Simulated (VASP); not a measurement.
OSZICAR of a VASP run on Li₂S (antifluorite):

**OSZICAR**
```
       N       E                     dE             d eps       ncg     rms          rms(c)
DAV:   1     0.300457089359E+02    0.30046E+02   -0.11963E+00   336   0.127E+01    0.606E+00
DAV:   2     0.296624319868E+02   -0.38328E+00   -0.33769E+00   448   0.174E+01    0.162E+01
DAV:   3     0.290960174205E+02   -0.56641E+00   -0.33826E-01   340   0.479E+00    0.204E+01
DAV:   4     0.290017786136E+02   -0.94239E-01   -0.79126E-02   340   0.230E+00    0.223E+01
DAV:   5     0.308985615029E+02    0.18968E+01   -0.82463E-01   354   0.670E+00    0.258E+00
DAV:   6     0.313327090135E+02    0.43415E+00   -0.16859E-01   336   0.415E+00    0.356E+00
DAV:   7     0.311512880477E+02   -0.18142E+00   -0.21218E-02   346   0.118E+00    0.619E+00
DAV:   8     0.311825068155E+02    0.31219E-01   -0.46468E-03   376   0.549E-01    0.564E+00
DAV:   9     0.320742508298E+02    0.89174E+00   -0.27398E-01   324   0.370E+00    0.156E+00
DAV:  10     0.314053722570E+02   -0.66888E+00   -0.47498E-02   398   0.234E+00    0.584E+00
DAV:  11     0.314712926563E+02    0.65920E-01   -0.13416E-01   332   0.263E+00    0.397E+00
DAV:  12     0.315385667898E+02    0.67274E-01   -0.20265E-02   334   0.131E+00    0.313E+00
DAV:  13     0.315787442447E+02    0.40177E-01   -0.58290E-03   330   0.491E-01    0.253E+00
DAV:  14     0.316586934998E+02    0.79949E-01   -0.57628E-03   370   0.567E-01    0.168E+00
DAV:  15     0.317364495052E+02    0.77756E-01   -0.17091E-03   354   0.439E-01    0.103E+00
DAV:  16     0.317940490644E+02    0.57600E-01   -0.11416E-03   356   0.354E-01    0.670E-01
DAV:  17     0.318218879745E+02    0.27839E-01   -0.87879E-04   342   0.253E-01    0.490E-01
DAV:  18     0.318491550213E+02    0.27267E-01   -0.27365E-04   424   0.166E-01    0.236E-01
DAV:  19     0.318714727345E+02    0.22318E-01   -0.10858E-04   352   0.109E-01    0.102E-01
DAV:  20     0.318771733509E+02    0.57006E-02   -0.36366E-05   370   0.744E-02    0.139E-01
DAV:  21     0.318824538418E+02    0.52805E-02   -0.90637E-06   344   0.277E-02    0.799E-02
DAV:  22     0.318877604026E+02    0.53066E-02   -0.23756E-06   360   0.174E-02    0.431E-02
DAV:  23     0.318899151825E+02    0.21548E-02   -0.16620E-06   338   0.140E-02    0.348E-02
DAV:  24     0.318920873485E+02    0.21722E-02   -0.85648E-07   290   0.943E-03    0.119E-02
DAV:  25     0.318925142257E+02    0.42688E-03   -0.31994E-07   172   0.736E-03    0.112E-02
DAV:  26     0.318930062631E+02    0.49204E-03   -0.17097E-07   172   0.452E-03    0.720E-03
DAV:  27     0.318933192944E+02    0.31303E-03   -0.79589E-08   170   0.339E-03    0.364E-03
DAV:  28     0.318935761624E+02    0.25687E-03   -0.61698E-08   166   0.278E-03    0.183E-03
DAV:  29     0.318936607494E+02    0.84587E-04   -0.41161E-08   166   0.221E-03    0.175E-03
DAV:  30     0.318937209217E+02    0.60172E-04   -0.19041E-08   166   0.142E-03    0.149E-03
DAV:  31     0.318937359094E+02    0.14988E-04   -0.89155E-09   166   0.865E-04    0.153E-03
DAV:  32     0.318937359202E+02    0.10833E-07   -0.42340E-09   166   0.585E-04
   1 F= 0.31893736E+02 E0= 0.31893736E+02  d E =-.274203E-21
       N       E                     dE             ncg
       N       E                     dE             ncg
       N       E                     dE             ncg
       N       E                     dE             ncg
       N       E                     dE             ncg
```

**Question.** Which electronic solver shows in the log?

**Answer.** It is blocked Davidson (ALGO = Normal, or the opening steps of other solvers). The INCAR had ALGO = Normal.

**Question.** Can the final energy be trusted as converged?

**Answer.** The run converged. It stopped with EDIFF = 1E-6, NELM = 200 (modified Becke-Johnson potential (mBJ), plane waves, VASP's PBE PAW potentials (set 64)). mBJ is a potential without an energy functional, so only the levels count.

The compound is Li2S in the antifluorite structure. It was relaxed first. The cell's shape comes from a PBE relaxation.
